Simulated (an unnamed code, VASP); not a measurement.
# ZrC: VASP beside the unnamed code, part 3 of 3

Wanted: the spread between two codes on one cell, functional and k mesh. Of the first pair: The structure shown is frame 16 of the unnamed code's trajectory.

VASP 6.6.1 and the unnamed code.

So far. Step 6 (VASP: single point, PBE, pair 2): The run ends at a pressure of 2.85 GPa, with forces up to 3.0 eV/Å.

**9. VASP: single point, PBE, pair 3**

Level of this step: PBE; plane waves and PAW (Zr_sv, C) (VASP).

The same cell, functional, mesh and smearing now go to VASP, with its own data sets.

File INCAR:

```
SYSTEM = ZrC
PREC = Accurate
ENCUT = 520
EDIFF = 1E-06
NELM = 120
ISMEAR = -1
SIGMA = 0.05
LREAL = Auto
ALGO = Normal
GGA = PE
NBANDS = 304
LASPH = .TRUE.
LORBIT = 11
LWAVE = .FALSE.
LCHARG = .FALSE.
ISIF = 2
GGA_COMPAT = .FALSE.
EFERMI = MIDGAP
NCORE = 2
```

File POSCAR:

```
ZrC
1.0
    9.3960000000      0.0000000000      0.0000000000
    0.0000000000      9.3960000000      0.0000000000
    0.0000000000      0.0000000000      9.3960000000
Zr C
32 32
Direct
    0.0121115368      0.0010004257      0.0024691358
    0.0098446147      0.2511281396      0.2575244785
    0.2494040017      0.0117603235      0.2562473393
    0.2507343550      0.2383673904      0.0004576415
    0.9950723712      0.9898254576      0.5062260536
    0.9960195828      0.2421562367      0.7630587484
    0.2488931460      0.9930715198      0.7406130268
    0.2590144742      0.2462856535      0.4959770115
    0.0089293316      0.4982120051      0.0015644955
    0.9976585781      0.7552681992      0.2543848446
    0.2549595573      0.4972647935      0.2489463602
    0.2493614304      0.7687739464      0.0088974032
    0.9973073648      0.4912409536      0.4961898680
    0.9891656024      0.7514793529      0.7639208174
    0.2352277565      0.4956257982      0.7450191571
    0.2415815241      0.7514154960      0.4912196679
    0.5018199234      0.0087377607      0.9992975734
    0.5055555556      0.2488718604      0.2477117923
    0.7595359728      0.9876968923      0.2459557258
    0.7501915709      0.2550553427      0.0104193274
    0.5096956152      0.9938378033      0.5003512133
    0.4867071094      0.2563111963      0.7456896552
    0.7431992337      0.9980204342      0.7457428693
    0.7564921243      0.2504469987      0.4973925074
    0.4999787143      0.5036079183      0.9928905917
    0.4943593018      0.7508194977      0.2423052363
    0.7522349936      0.5005108557      0.2506811409
    0.7502447850      0.7475734355      0.9988505747
    0.5003937846      0.4941358025      0.5025117071
    0.4853448276      0.7460302256      0.7430608770
    0.7470732226      0.5034589187      0.7467007237
    0.7439229459      0.7470093657      0.4960515113
    0.2620370370      0.0037782035      0.0038207748
    0.2477117923      0.2440187314      0.2525862069
    0.9896658152      0.0128778203      0.2638676032
    0.0018624947      0.2494359302      0.0069391230
    0.2567156237      0.9958492976      0.5033312048
    0.2527884206      0.2411238825      0.7479033631
    0.0007875692      0.9967539378      0.7523307791
    0.9979033631      0.2546402725      0.5009259259
    0.2486377182      0.4958492976      0.9945934440
    0.2468922946      0.7496062154      0.2578650490
    0.0150383142      0.5123243934      0.2502128565
    0.0154320988      0.7511600681      0.9939548744
    0.2554065560      0.5043422733      0.4946998723
    0.2482439336      0.7436994466      0.7589931886
    0.0018731375      0.5005747126      0.7476905066
    0.9982013623      0.7646232439      0.4984248616
    0.7551936994      0.0004789272      0.0135589613
    0.7378246062      0.2613133248      0.2495317156
    0.4929331630      0.9937526607      0.2569071946
    0.4936675181      0.2498935717      0.0099936143
    0.7560344828      0.0123882503      0.5133461047
    0.7588229034      0.2628458919      0.7612920392
    0.4938271605      0.9847062580      0.7495104300
    0.5081736909      0.2496062154      0.5058216262
    0.7535866326      0.5017986377      0.0043209877
    0.7510004257      0.7440400170      0.2575564070
    0.4998084291      0.5016177097      0.2529480630
    0.5086313325      0.7488612175      0.0006066411
    0.7513197105      0.5111856109      0.4842592593
    0.7563856960      0.7655598127      0.7500106428
    0.5074074074      0.5034482759      0.7590251171
    0.5007982120      0.7541400596      0.4979246488
```

File KPOINTS:

```
Automatic mesh
0
Gamma
1 1 1
0 0 0
```

PAW data sets: Zr_sv and C (PBE family, release 64).

Started as:

```
$ mpirun -np 8 vasp_gam
```

The program printed:

```text
[... set-up lines as in an earlier step ...]
 entering main loop
       N       E                     dE             d eps       ncg     rms          rms(c)
DAV:   1     0.784994223820E+04    0.78499E+04   -0.29983E+05   608   0.181E+03
DAV:   2     0.446179909277E+03   -0.74038E+04   -0.71008E+04   776   0.551E+02
DAV:   3    -0.637469685913E+03   -0.10836E+04   -0.10494E+04   856   0.188E+02
DAV:   4    -0.715633798443E+03   -0.78164E+02   -0.77405E+02   840   0.441E+01
[...]
DAV:  17    -0.611660054776E+03   -0.85582E-05   -0.61936E-05   808   0.174E-02    0.132E-02
DAV:  18    -0.611660056743E+03   -0.19671E-05   -0.12843E-05   672   0.753E-03    0.785E-03
DAV:  19    -0.611660055797E+03    0.94599E-06   -0.22643E-06   464   0.428E-03
   1 F= -.61166006E+03 E0= -.61158852E+03  d E =-.143063E+00
```

From OUTCAR (step 9):

```text
  Total       14.9232905     15.4116176     14.4629030     -0.9232337      0.0413163     -0.4856665
  in kB       28.8234625     29.7666377     27.9342510     -1.7831719      0.0798000     -0.9380364
  external PRESSURE =      28.8414504 kB  Pullay stress =       0.0000000 kB

 POSITION                                       TOTAL-FORCE (eV/Angst)
 -----------------------------------------------------------------------------------
      0.11380      0.00940      0.02320        -1.670377      0.225708      0.295376
      0.09250      2.35960      2.41970        -0.423362     -0.152797     -0.510260
      2.34340      0.11050      2.40770         0.900938     -1.806052     -0.336957
      2.35590      2.23970      0.00430         0.395056      2.707599      0.242607
      9.34970      9.30040      4.75650         0.814836      1.913030      0.165570
      9.35860      2.27530      7.16970         0.686368      0.487084     -1.021129
      2.33860      9.33090      6.95880        -0.302790      0.829531      0.736694
      2.43370      2.31410      4.66020        -0.697220     -0.114168      0.553254
      0.08390      4.68120      0.01470        -1.186495      0.229534      0.462249
      9.37400      7.09650      2.39020         0.708629     -0.879565     -0.518718
      2.39560      4.67230      2.33910        -0.082908      0.546849      0.267947
      2.34300      7.22340      0.08360         0.155364     -1.681760     -0.899387
      9.37070      4.61570      4.66220         0.224125      0.721773      1.151808
      9.29420      7.06090      7.17780         1.016648     -0.558031     -1.756039
[...]
-----------------------------------------------------------------------------------
    total drift:                                0.002840     -0.028522      0.023086

  FREE ENERGIE OF THE ION-ELECTRON SYSTEM (eV)
  ---------------------------------------------------
  free  energy   TOTEN  =      -611.6600557966 eV

  energy  without entropy=     -611.5169924009  energy(sigma->0) =     -611.58852410

[... 1 part as in an earlier step ...]
```

The run ends at a pressure of 2.88 GPa, with forces up to 2.7 eV/Å.

**10. Comparison**

Forces on 10 of the 64 atoms, those with the largest forces and the largest differences (eV/Å; atoms numbered as in POSCAR):

| atom | unnamed code x, y, z | VASP x, y, z |
| --- | --- | --- |
| Zr3 | 0.905, -1.800, -0.335 | 0.901, -1.806, -0.337 |
| Zr4 | 0.398, 2.704, 0.243 | 0.395, 2.708, 0.243 |
| Zr5 | 0.812, 1.903, 0.165 | 0.815, 1.913, 0.166 |
| Zr12 | 0.149, -1.678, -0.899 | 0.155, -1.682, -0.899 |
| Zr14 | 1.012, -0.555, -1.750 | 1.017, -0.558, -1.756 |
| Zr22 | 1.915, -0.761, 0.595 | 1.923, -0.766, 0.599 |
| C34 | -0.048, 0.791, -0.218 | -0.042, 0.800, -0.227 |
| C56 | -0.812, 0.262, 0.151 | -0.807, 0.257, 0.141 |
| C61 | 0.162, -0.369, 1.869 | 0.160, -0.376, 1.871 |
| C62 | -0.304, -1.161, 0.434 | -0.314, -1.167, 0.429 |

The forces differ by 4.4 meV/Å r.m.s., which is 0.6 % of the r.m.s. force of 0.702 eV/Å (both taken over all components).

**11. What came out**

```
r.m.s. force difference (single point, PBE, pair 1) : 0.63 % of the r.m.s. force
r.m.s. force difference (single point, PBE, pair 2) : 0.64 % of the r.m.s. force
r.m.s. force difference (single point, PBE, pair 3) : 0.63 % of the r.m.s. force
```

What this shows: The r.m.s. force difference is 0.64 % of the r.m.s. force (single point, PBE, pair 2), within the 3 % picked in this series as the mark of a large difference. Such differences can come from data sets, numerical settings and the points named under the comparisons, not from the functional's error against experiment.

[Lines on the potential files, build, host, timing and source positions are cut from VASP's logs without a mark.]

[Logs are printed without paths, hosts, clocks, repeated set-up lines and the standing remarks that a program may print on its own settings, such as how far it seeks lower states.]

[Hosts, paths, dates, database ids (printed as entryN), source tags and the programs' standing remarks are cut or masked in the printed files.]

[VASP runs that did not converge can be left out without a line of their own.]
